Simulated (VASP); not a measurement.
# H on Cu(111): binding against coverage, part 4 of 9

Aim: adsorption energy and work function of H on Cu(111) from low coverage to a full layer.

VASP 6.6.1, plane waves and PAW; the level of theory is named at each step.

So far. Step 7 (The vacuum level with the adsorbate, coverage 1/1 …): The vacuum level lies 4.82 eV above the Fermi level at the upper face; the two faces differ by 0.09 eV, the step that the slab's dipole of -0.003 e·Å makes.

## Step 8: Surface relaxation, cell 2 x 2, k-mesh 6×6×1

This step: PBE; plane waves and PAW (Cu) (VASP 6.6.1).

System of this step: Cu(111). The cell holds 16 atoms: 16 Cu. Cell: a = 5.131 Å, b = 5.131 Å, c = 21.284 Å, α = 90.0°, β = 90.0°, γ = 60.0°. It derives from Cu. 4 layers of fcc Cu, cut at this functional's lattice. Vacuum lies along c.

The input, INCAR:

```
SYSTEM = Cu
PREC = Normal
ENCUT = 330
EDIFF = 1E-05
NELM = 120
ISMEAR = 1
SIGMA = 0.15
LREAL = Auto
ALGO = Fast
GGA = PE
NBANDS = 109
LASPH = .TRUE.
LORBIT = 11
LWAVE = .FALSE.
LCHARG = .FALSE.
KPAR = 4
NCORE = 2
IBRION = 2
NSW = 30
ISIF = 2
EDIFFG = -0.03
POTIM = 0.4
MAXMIX = 40
IDIPOL = 3
LDIPOL = .TRUE.
DIPOL = 0.5 0.5 0.5
```

The input, POSCAR:

```
Cu
1.0
    5.1312506560      0.0000000000      0.0000000000
    2.5656253280      4.4437934213      0.0000000000
    0.0000000000      0.0000000000     21.2844729247
Cu
16
Selective dynamics
Direct
    0.0000000000      0.0000000000      0.3523695400  F F F
    0.5000000000      0.0000000000      0.3523695400  F F F
    0.0000000000      0.5000000000      0.3523695400  F F F
    0.5000000000      0.5000000000      0.3523695400  F F F
    0.1666666700      0.1666666700      0.4507898500  F F F
    0.6666666700      0.1666666700      0.4507898500  F F F
    0.1666666700      0.6666666700      0.4507898500  F F F
    0.6666666700      0.6666666700      0.4507898500  F F F
    0.8333333300      0.3333333300      0.5492101500  T T T
    0.3333333300      0.3333333300      0.5492101500  T T T
    0.8333333300      0.8333333300      0.5492101500  T T T
    0.3333333300      0.8333333300      0.5492101500  T T T
    0.0000000000      0.0000000000      0.6476304600  T T T
    0.5000000000      0.0000000000      0.6476304600  T T T
    0.0000000000      0.5000000000      0.6476304600  T T T
    0.5000000000      0.5000000000      0.6476304600  T T T
```

The input, KPOINTS:

```
Automatic mesh
0
Gamma
6 6 1
0 0 0
```

PAW data sets: Cu (PBE family, release 64).

Launch:

```
$ mpirun -np 8 vasp_std
```

The log of the run:

```text
[banner, memory and clock lines left out]
running    8 mpi-ranks, on    1 nodes
[...]
LDA part: xc-table for (Slater+PW92), standard interpolation
 POSCAR, INCAR and KPOINTS ok, starting setup
[...]
entering main loop
       N       E                     dE             d eps       ncg     rms          rms(c)
DAV:   1     0.146995766540E+04    0.14700E+04   -0.58187E+04  1542   0.153E+03
DAV:   2     0.107127163896E+03   -0.13628E+04   -0.13144E+04  1526   0.382E+02
DAV:   3    -0.610475666078E+02   -0.16817E+03   -0.15339E+03  1569   0.186E+02
DAV:   4    -0.687738024001E+02   -0.77262E+01   -0.76010E+01  1676   0.548E+01
[...]
RMM:  21    -0.560961679978E+02   -0.16854E-04   -0.55398E-06   885   0.137E-02    0.339E-03
RMM:  22    -0.560962008662E+02   -0.32868E-04   -0.44466E-06   881   0.131E-02    0.535E-03
RMM:  23    -0.560962075736E+02   -0.67073E-05   -0.17247E-06   864   0.978E-03
   1 F= -.56096208E+02 E0= -.56089580E+02  d E =-.560962E+02
[... from here on, the cycles between the ionic steps are left out ...]
   2 F= -.56097643E+02 E0= -.56091102E+02  d E =-.143519E-02
   3 F= -.56101302E+02 E0= -.56095094E+02  d E =-.509403E-02
   4 F= -.56104239E+02 E0= -.56098734E+02  d E =-.803132E-02
   5 F= -.56105823E+02 E0= -.56100500E+02  d E =-.158425E-02
   6 F= -.56107780E+02 E0= -.56102832E+02  d E =-.354094E-02
[...]
reached required accuracy - stopping structural energy minimisation
```

Wall time 2.4 min (8 MPI ranks of AMD EPYC 7R13 (Zen 3), shared host); peak memory 1.6 GiB.

OUTCAR, selected parts (step 8):

```text
  Total       -2.7068302     -2.7068302      0.0907089      0.0000000      0.0000000      0.0000000
  in kB       -8.9357624     -8.9357624      0.2994474      0.0000000      0.0000000      0.0000000
  external PRESSURE =      -5.8573591 kB  Pullay stress =       0.0000000 kB

 POSITION                                       TOTAL-FORCE (eV/Angst)
 -----------------------------------------------------------------------------------
      0.00000      0.00000      7.50000         0.000000      0.000000      0.092933
      2.56563      0.00000      7.50000        -0.000000     -0.000000      0.092933
      1.28281      2.22190      7.50000        -0.000000      0.000000      0.092933
      3.84844      2.22190      7.50000         0.000000     -0.000000      0.092933
      1.28281      0.74063      9.59482        -0.000000     -0.000000     -0.090530
      3.84844      0.74063      9.59482         0.000000     -0.000000     -0.090530
      2.56563      2.96253      9.59482         0.000000     -0.000000     -0.090530
      5.13125      2.96253      9.59482         0.000000     -0.000000     -0.090530
      5.13125      1.48126     11.66164         0.000000      0.000000     -0.008252
      2.56563      1.48126     11.66164         0.000000     -0.000000     -0.008252
      6.41406      3.70316     11.66164         0.000000      0.000000     -0.008252
      3.84844      3.70316     11.66164        -0.000000     -0.000000     -0.008252
      2.56563      4.44379     13.73210        -0.000000      0.000000      0.005849
      5.13125      4.44379     13.73210        -0.000000      0.000000      0.005849
      6.41406      2.22190     13.73210        -0.000000      0.000000      0.005849
      3.84844      2.22190     13.73210         0.000000      0.000000      0.005849
 -----------------------------------------------------------------------------------
    total drift:                               -0.000036     -0.000021      0.007199

  FREE ENERGIE OF THE ION-ELECTRON SYSTEM (eV)
  ---------------------------------------------------
  free  energy   TOTEN  =       -56.1077798325 eV

  energy  without entropy=      -56.0929364675  energy(sigma->0) =      -56.10283204

[... 1 part as in an earlier step ...]

[... 3 further parts left out ...]
[key lines of the parts left out:]
E-fermi :   0.0425
```

The steps of the relaxation:

| step | energy less that of the first step (eV) | largest force (eV/Å) |
| --- | --- | --- |
| 1 | 0.0000 | 0.0963 |
| 2 | -0.0014 | 0.0840 |
| 3 | -0.0051 | 0.0526 |
| 4 | -0.0080 | 0.1055 |
| 5 | -0.0096 | 0.0828 |
| 6 | -0.0116 | 0.0083 |

The atoms that moved most (Å):

| atom | dx | dy | dz | length |
| --- | --- | --- | --- | --- |
| Cu13 | 0.000 | 0.000 | -0.052 | 0.052 |
| Cu14 | 0.000 | 0.000 | -0.052 | 0.052 |
| Cu15 | 0.000 | 0.000 | -0.052 | 0.052 |
| Cu16 | 0.000 | 0.000 | -0.052 | 0.052 |
| Cu9 | 0.000 | 0.000 | -0.028 | 0.028 |
| Cu10 | 0.000 | 0.000 | -0.028 | 0.028 |
| Cu11 | 0.000 | 0.000 | -0.028 | 0.028 |
| Cu12 | 0.000 | 0.000 | -0.028 | 0.028 |

The relaxed structure:

```
Cu
1.0
     5.13125    0.00000    0.00000
     2.56563    4.44379    0.00000
     0.00000    0.00000   21.28447
Cu
16
Direct
  0.00000 0.00000 0.35237
  0.50000 0.00000 0.35237
  0.00000 0.50000 0.35237
  0.50000 0.50000 0.35237
  0.16667 0.16667 0.45079
  0.66667 0.16667 0.45079
  0.16667 0.66667 0.45079
  0.66667 0.66667 0.45079
  0.83333 0.33333 0.54789
  0.33333 0.33333 0.54789
  0.83333 0.83333 0.54789
  0.33333 0.83333 0.54789
  0.00000 0.00000 0.64517
  0.50000 0.00000 0.64517
  0.00000 0.50000 0.64517
  0.50000 0.50000 0.64517
```

The run ended after 6 ionic steps, 0.012 eV below its first step, once the forces on the free atoms met EDIFFG = -0.03.

## Step 9: The vacuum level, cell 2 x 2, k-mesh 6×6×1

The input, INCAR:

```
SYSTEM = Cu
PREC = Normal
ENCUT = 330
EDIFF = 1E-06
NELM = 120
ISMEAR = 1
SIGMA = 0.15
LREAL = Auto
ALGO = Fast
GGA = PE
NBANDS = 109
LASPH = .TRUE.
LORBIT = 11
LWAVE = .FALSE.
LCHARG = .FALSE.
KPAR = 4
NCORE = 2
IDIPOL = 3
LDIPOL = .TRUE.
DIPOL = 0.5 0.5 0.499
LVHAR = .TRUE.
LVACPOTAV = .TRUE.
```

The input, POSCAR:

```
Cu
1.0
    5.1312506560      0.0000000000      0.0000000000
    2.5656253280      4.4437934213      0.0000000000
    0.0000000000      0.0000000000     21.2844729247
Cu
16
Selective dynamics
Direct
    0.0000000000      0.0000000000      0.3523695400  F F F
    0.5000000000      0.0000000000      0.3523695400  F F F
    0.0000000000      0.5000000000      0.3523695400  F F F
    0.5000000000      0.5000000000      0.3523695400  F F F
    0.1666666700      0.1666666700      0.4507898500  F F F
    0.6666666700      0.1666666700      0.4507898500  F F F
    0.1666666700      0.6666666700      0.4507898500  F F F
    0.6666666700      0.6666666700      0.4507898500  F F F
    0.8333333300      0.3333333300      0.5478941860  T T T
    0.3333333300      0.3333333300      0.5478941860  T T T
    0.8333333300      0.8333333300      0.5478941860  T T T
    0.3333333300      0.8333333300      0.5478941860  T T T
    0.0000000000      0.0000000000      0.6451700407  T T T
    0.5000000000      0.0000000000      0.6451700407  T T T
    0.0000000000      0.5000000000      0.6451700407  T T T
    0.5000000000      0.5000000000      0.6451700407  T T T
```

KPOINTS is that of step 8.

Launch:

```
$ mpirun -np 8 vasp_std
```

The log of the run:

```text
[... set-up lines as in an earlier step ...]
 entering main loop
       N       E                     dE             d eps       ncg     rms          rms(c)
DAV:   1     0.147300501892E+04    0.14730E+04   -0.58224E+04  1542   0.153E+03
DAV:   2     0.107979991092E+03   -0.13650E+04   -0.13155E+04  1526   0.382E+02
DAV:   3    -0.611212857874E+02   -0.16910E+03   -0.15427E+03  1561   0.186E+02
DAV:   4    -0.688114139959E+02   -0.76901E+01   -0.75660E+01  1668   0.549E+01
[...]
RMM:  23    -0.561076025895E+02   -0.94910E-05   -0.11304E-06  1055   0.684E-03    0.329E-03
RMM:  24    -0.561076062171E+02   -0.36276E-05   -0.97308E-07  1008   0.569E-03    0.280E-03
RMM:  25    -0.561076064415E+02   -0.22443E-06   -0.31108E-07   968   0.447E-03
 [... a notice as in an earlier step ...]

   1 F= -.56107606E+02 E0= -.56102687E+02  d E =-.147597E-01
```

Run time: 63 s. Hardware: 8 MPI ranks; peak memory 1.5 GiB; 8.2 min of CPU time.

OUTCAR, selected parts (step 9):

```text
  Total       -3.2455898     -3.2455898     -0.4868437      0.0000000     -0.0000000     -0.0000000
  in kB      -10.7143104    -10.7143104     -1.6071637      0.0000000     -0.0000000     -0.0000000
  external PRESSURE =      -7.6785948 kB  Pullay stress =       0.0000000 kB

 POSITION                                       TOTAL-FORCE (eV/Angst)
 -----------------------------------------------------------------------------------
      0.00000      0.00000      7.50000         0.000000     -0.000000      0.088813
      2.56563      0.00000      7.50000        -0.000000     -0.000000      0.088813
      1.28281      2.22190      7.50000         0.000000     -0.000000      0.088813
      3.84844      2.22190      7.50000         0.000000     -0.000000      0.088813
      1.28281      0.74063      9.59482        -0.000000      0.000000     -0.092520
      3.84844      0.74063      9.59482        -0.000000      0.000000     -0.092520
      2.56563      2.96253      9.59482        -0.000000      0.000000     -0.092520
      5.13125      2.96253      9.59482        -0.000000      0.000000     -0.092520
      5.13125      1.48126     11.66164         0.000000      0.000000     -0.007197
      2.56563      1.48126     11.66164        -0.000000      0.000000     -0.007197
      6.41406      3.70316     11.66164         0.000000      0.000000     -0.007197
      3.84844      3.70316     11.66164         0.000000      0.000000     -0.007197
      0.00000      0.00000     13.73210         0.000000     -0.000000      0.010905
      2.56563      0.00000     13.73210        -0.000000      0.000000      0.010905
      1.28281      2.22190     13.73210        -0.000000     -0.000000      0.010905
      3.84844      2.22190     13.73210         0.000000      0.000000      0.010905
 -----------------------------------------------------------------------------------
    total drift:                               -0.000034     -0.000020      0.072409

  FREE ENERGIE OF THE ION-ELECTRON SYSTEM (eV)
  ---------------------------------------------------
  free  energy   TOTEN  =       -56.1076064415 eV

  energy  without entropy=      -56.0928467349  energy(sigma->0) =      -56.10268654

[... 2 parts as in an earlier step ...]

[... 1 further part left out ...]
[key lines of the parts left out:]
E-fermi :   0.0430
```

The vacuum level lies 4.79 eV above the Fermi level at the upper face; both faces agree, as the slab has next to no dipole.

The program found no field-free point at its default tolerance, and its printed vacuum level lies off the flat part of the planar average, by -0.01 eV at the upper face; the levels here are read from the flat part.

## Step 10: Relaxing the adsorbate, coverage 1/4, k-mesh 6×6×1

This step: PBE; plane waves and PAW (Cu, H) (VASP 6.6.1).

System of this step: Cu16H (Cu(111)). The cell holds 17 atoms: 16 Cu and 1 H. Cell: a = 5.131 Å, b = 5.131 Å, c = 21.284 Å, α = 90.0°, β = 90.0°, γ = 60.0°. It derives from Cu. 1 H over fcc sites of a 2 x 2 cell of Cu(111). Vacuum lies along c.

The input, INCAR:

```
SYSTEM = Cu16H
PREC = Normal
ENCUT = 330
EDIFF = 1E-05
NELM = 120
ISMEAR = 1
SIGMA = 0.15
LREAL = Auto
ALGO = Fast
GGA = PE
NBANDS = 109
LASPH = .TRUE.
LORBIT = 11
LWAVE = .FALSE.
LCHARG = .FALSE.
KPAR = 4
NCORE = 2
IBRION = 2
NSW = 45
ISIF = 2
EDIFFG = -0.03
POTIM = 0.4
MAXMIX = 40
IDIPOL = 3
LDIPOL = .TRUE.
DIPOL = 0.5 0.5 0.51
```

The input, POSCAR:

```
Cu16H
1.0
    5.1312506560      0.0000000000      0.0000000000
    2.5656253280      4.4437934213      0.0000000000
    0.0000000000      0.0000000000     21.2844729247
Cu H
16 1
Selective dynamics
Direct
    0.0000000000      0.0000000000      0.3523695400  F F F
    0.5000000000      0.0000000000      0.3523695400  F F F
    0.0000000000      0.5000000000      0.3523695400  F F F
    0.5000000000      0.5000000000      0.3523695400  F F F
    0.1666666700      0.1666666700      0.4507898500  F F F
    0.6666666700      0.1666666700      0.4507898500  F F F
    0.1666666700      0.6666666700      0.4507898500  F F F
    0.6666666700      0.6666666700      0.4507898500  F F F
    0.8333333300      0.3333333300      0.5478941900  T T T
    0.3333333300      0.3333333300      0.5478941900  T T T
    0.8333333300      0.8333333300      0.5478941900  T T T
    0.3333333300      0.8333333300      0.5478941900  T T T
    0.0000000000      0.0000000000      0.6451700400  T T T
    0.5000000000      0.0000000000      0.6451700400  T T T
    0.0000000000      0.5000000000      0.6451700400  T T T
    0.5000000000      0.5000000000      0.6451700400  T T T
    0.1666666700      0.1666666700      0.6827561300  T T T
```

KPOINTS is that of step 9.

PAW data sets: Cu and H (PBE family, release 64).

Launch:

```
$ mpirun -np 8 vasp_std
```

The log of the run:

```text
[banner, memory and clock lines left out]
running    8 mpi-ranks, on    1 nodes
[...]
LDA part: xc-table for (Slater+PW92), standard interpolation
 POSCAR, INCAR and KPOINTS ok, starting setup
[...]
entering main loop
       N       E                     dE             d eps       ncg     rms          rms(c)
DAV:   1     0.147809240912E+04    0.14781E+04   -0.58151E+04  1526   0.152E+03
DAV:   2     0.108630805494E+03   -0.13695E+04   -0.13202E+04  1526   0.385E+02
DAV:   3    -0.646903263829E+02   -0.17332E+03   -0.15836E+03  1585   0.187E+02
DAV:   4    -0.729913574576E+02   -0.83010E+01   -0.81564E+01  1716   0.562E+01
[...]
RMM:  23    -0.595708473418E+02   -0.22951E-04   -0.40475E-06   887   0.139E-02    0.389E-03
RMM:  24    -0.595708833746E+02   -0.36033E-04   -0.38737E-06   890   0.110E-02    0.545E-03
RMM:  25    -0.595708909951E+02   -0.76204E-05   -0.17783E-06   866   0.102E-02
   1 F= -.59570891E+02 E0= -.59567798E+02  d E =-.595709E+02
[... from here on, the cycles between the ionic steps are left out ...]
   2 F= -.59588164E+02 E0= -.59585100E+02  d E =-.172732E-01
   3 F= -.59593789E+02 E0= -.59590737E+02  d E =-.228979E-01
   4 F= -.59599761E+02 E0= -.59596729E+02  d E =-.597201E-02
   5 F= -.59608556E+02 E0= -.59605540E+02  d E =-.147674E-01
   6 F= -.59605847E+02 E0= -.59602705E+02  d E =-.120579E-01
   7 F= -.59610686E+02 E0= -.59607660E+02  d E =-.168975E-01
   8 F= -.59614001E+02 E0= -.59611003E+02  d E =-.331477E-02
   9 F= -.59614572E+02 E0= -.59611588E+02  d E =-.388530E-02
  10 F= -.59614643E+02 E0= -.59611665E+02  d E =-.395640E-02
  11 F= -.59615500E+02 E0= -.59612465E+02  d E =-.856773E-03
  12 F= -.59615630E+02 E0= -.59612578E+02  d E =-.987421E-03
  13 F= -.59615668E+02 E0= -.59612609E+02  d E =-.102543E-02
  14 F= -.59615729E+02 E0= -.59612656E+02  d E =-.108588E-02
  15 F= -.59616444E+02 E0= -.59613292E+02  d E =-.714901E-03
 trial-energy change:   -0.000715  1 .order   -0.000526   -0.000745   -0.000306
 step:   3.1227(harm=  4.5198)  dis= 0.00738  next Energy=   -59.616471 (dE=-0.742E-03)
 reached required accuracy - stopping structural energy minimisation
```

Elapsed: 6.1 min, on 8 MPI ranks; peak memory 1.6 GiB.

Parts of OUTCAR (step 10):

```text
  Total       -2.9001434     -2.9001434     -0.4312235      0.0000000      0.0000000      0.0000000
  in kB       -9.5739261     -9.5739261     -1.4235508      0.0000000      0.0000000      0.0000000
  external PRESSURE =      -6.8571343 kB  Pullay stress =       0.0000000 kB

 POSITION                                       TOTAL-FORCE (eV/Angst)
 -----------------------------------------------------------------------------------
      0.00000      0.00000      7.50000        -0.010663     -0.006156      0.077096
      2.56563      0.00000      7.50000         0.010663     -0.006156      0.077096
      1.28281      2.22190      7.50000         0.000000      0.012312      0.077096
      3.84844      2.22190      7.50000         0.000000     -0.000000      0.093565
      1.28281      0.74063      9.59482         0.000000      0.000000     -0.090600
      3.84844      0.74063      9.59482        -0.000000     -0.077623     -0.104888
      2.56563      2.96253      9.59482        -0.067223      0.038811     -0.104888
      5.13125      2.96253      9.59482         0.067223      0.038811     -0.104888
      5.13088      1.48148     11.64067         0.008106     -0.004680      0.002043
      2.56599      1.48148     11.64067        -0.008106     -0.004680      0.002043
      6.41406      3.70316     11.71796         0.000000      0.000000      0.018950
      3.84844      3.70274     11.64067         0.000000      0.009360      0.002043
      0.00149      0.00086     13.75898         0.002716      0.001568      0.007211
      2.56414      0.00086     13.75898        -0.002716      0.001568      0.007211
[...]
-----------------------------------------------------------------------------------
    total drift:                                0.000002      0.000001      0.051346

  FREE ENERGIE OF THE ION-ELECTRON SYSTEM (eV)
  ---------------------------------------------------
  free  energy   TOTEN  =       -59.6164435300 eV

  energy  without entropy=      -59.6069894841  energy(sigma->0) =      -59.61329218

[... 3 parts as in an earlier step ...]

[... 1 further part left out ...]
[key lines of the parts left out:]
E-fermi :   0.1408
```

The steps of the relaxation:

| step | energy less that of the first step (eV) | largest force (eV/Å) |
| --- | --- | --- |
| 1 | 0.0000 | 0.4508 |
| 2 | -0.0173 | 0.3114 |
| 3 | -0.0229 | 0.1810 |
| 4 | -0.0289 | 0.1493 |
| 5 | -0.0377 | 0.0974 |
| 6 | -0.0350 | 0.2224 |
| 7 | -0.0398 | 0.1159 |
| 8 | -0.0431 | 0.0457 |
| 9 | -0.0437 | 0.0432 |
| 10 | -0.0438 | 0.0476 |
| 11 | -0.0446 | 0.0341 |
| 12 | -0.0447 | 0.0331 |
| 13 | -0.0448 | 0.0361 |
| 14 | -0.0448 | 0.0402 |
| 15 | -0.0456 | 0.0241 |

The atoms that moved most (Å):

| atom | dx | dy | dz | length |
| --- | --- | --- | --- | --- |
| H17 | 0.000 | 0.000 | 0.138 | 0.138 |
| Cu16 | 0.000 | 0.000 | -0.058 | 0.058 |
| Cu11 | 0.000 | 0.000 | 0.056 | 0.056 |
| Cu14 | -0.001 | 0.001 | 0.027 | 0.027 |
| Cu15 | 0.000 | -0.002 | 0.027 | 0.027 |
| Cu13 | 0.001 | 0.001 | 0.027 | 0.027 |
| Cu10 | 0.000 | 0.000 | -0.021 | 0.021 |
| Cu9 | 0.000 | 0.000 | -0.021 | 0.021 |

Final coordinates:

```
Cu H
1.0
     5.13125    0.00000    0.00000
     2.56563    4.44379    0.00000
     0.00000    0.00000   21.28447
Cu H
16 1
Direct
  0.00000 0.00000 0.35237
  0.50000 0.00000 0.35237
  0.00000 0.50000 0.35237
  0.50000 0.50000 0.35237
  0.16667 0.16667 0.45079
  0.66667 0.16667 0.45079
  0.16667 0.66667 0.45079
  0.66667 0.66667 0.45079
  0.83324 0.33338 0.54691
  0.33338 0.33338 0.54691
  0.83333 0.83333 0.55054
  0.33338 0.83324 0.54691
  0.00019 0.00019 0.64643
  0.49961 0.00019 0.64643
  0.00019 0.49961 0.64643
  0.50000 0.50000 0.64242
  0.16667 0.16667 0.68925
```

The run ended after 15 ionic steps, 0.046 eV below its first step, once the forces on the free atoms met EDIFFG = -0.03.

(Continued in part 5 of 9.)

[Lines on the potential files, build, host, timing and source positions are cut from VASP's logs without a mark.]

[Logs are printed without paths, hosts, clocks, repeated set-up lines and the standing remarks that a program may print on its own settings, such as how far it seeks lower states.]

[Hosts, paths, dates, database ids (printed as entryN), source tags and the programs' standing remarks are cut or masked in the printed files.]

[Runs that stopped without an error message from VASP are left out.]

[In band tables of VASP the shares of atoms and orbitals are scaled to a sum of 1 inside the atoms' spheres.]
